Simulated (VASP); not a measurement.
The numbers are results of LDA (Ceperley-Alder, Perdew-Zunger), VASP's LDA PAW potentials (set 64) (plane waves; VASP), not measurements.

Input for VASP

KPOINTS:
```
K-points
0
gamma
  11 11 11
0 0 0
```

### POSCAR
```
SiC
1.0
  0.0000000000   2.1512501539   2.1512501539
  2.1512501539   0.0000000000   2.1512501539
  2.1512501539   2.1512501539   0.0000000000
Si C
1 1
Cart
  0.0000000000   0.0000000000   0.0000000000
  1.0756250769   1.0756250769   1.0756250769
```

INCAR:
```
# general
SYSTEM    =  SiC
PREC      =  Accurate
ENCUT     =  520
LREAL     =  .FALSE.
LASPH     =  .TRUE.

# electronic loop
EDIFF     =  1E-8
NELM      =  100
ALGO      =  Normal

# smearing
ISMEAR    =  0
SIGMA     =  0.01

# output
LWAVE     =  .FALSE.
LCHARG    =  .FALSE.

# other
LEPSILON  =  .TRUE.
```

POTCAR, in this order: Si C (LDA.64 set). Program: vasp_std.

Output

### OUTCAR
```


 HEAD OF MICROSCOPIC STATIC DIELECTRIC TENSOR (INDEPENDENT PARTICLE, excluding Hartree and local field effects)
 ------------------------------------------------------
           7.229608     0.000000    -0.000000
           0.000000     7.229608     0.000000
          -0.000000     0.000000     7.229608
 ------------------------------------------------------

 MACROSCOPIC STATIC DIELECTRIC TENSOR (including local field effects in DFT)
 ------------------------------------------------------
           6.907533     0.000000    -0.000000
          -0.000000     6.907533     0.000000
           0.000000    -0.000000     6.907533
 ------------------------------------------------------

 PIEZOELECTRIC TENSOR (including local field effects)  for field in x, y, z        (e  Angst)
          XX          YY          ZZ          XY          YZ          ZX
  --------------------------------------------------------------------------------
  x    -0.00000    -0.00000     0.00000     0.00000    -1.23436     0.00000
  y    -0.00000    -0.00000     0.00000     0.00000     0.00000    -1.23436
  z    -0.00000    -0.00000     0.00000    -1.23436     0.00000     0.00000

 PIEZOELECTRIC TENSOR (including local field effects)  for field in x, y, z        (C/m^2)
          XX          YY          ZZ          XY          YZ          ZX
  --------------------------------------------------------------------------------
  x    -0.00000    -0.00000     0.00000     0.00000    -0.99323     0.00000
  y    -0.00000    -0.00000     0.00000     0.00000     0.00000    -0.99323
  z    -0.00000    -0.00000     0.00000    -0.99323     0.00000     0.00000

 BORN EFFECTIVE CHARGES (including local field effects) (in |e|, cummulative output)
 ---------------------------------------------------------------------------------
 ion    1
    1     2.72763    -0.00000     0.00000
    2     0.00000     2.72763    -0.00000
    3    -0.00000     0.00000     2.72763
 ion    2
    1    -2.72763     0.00000     0.00000
    2     0.00000    -2.72763     0.00000
    3     0.00000    -0.00000    -2.72763
```
(Selected blocks of OUTCAR.)

The compound is SiC in the zinc blende structure. This cell is one point of a volume scan, at 0.98 of the reference volume.
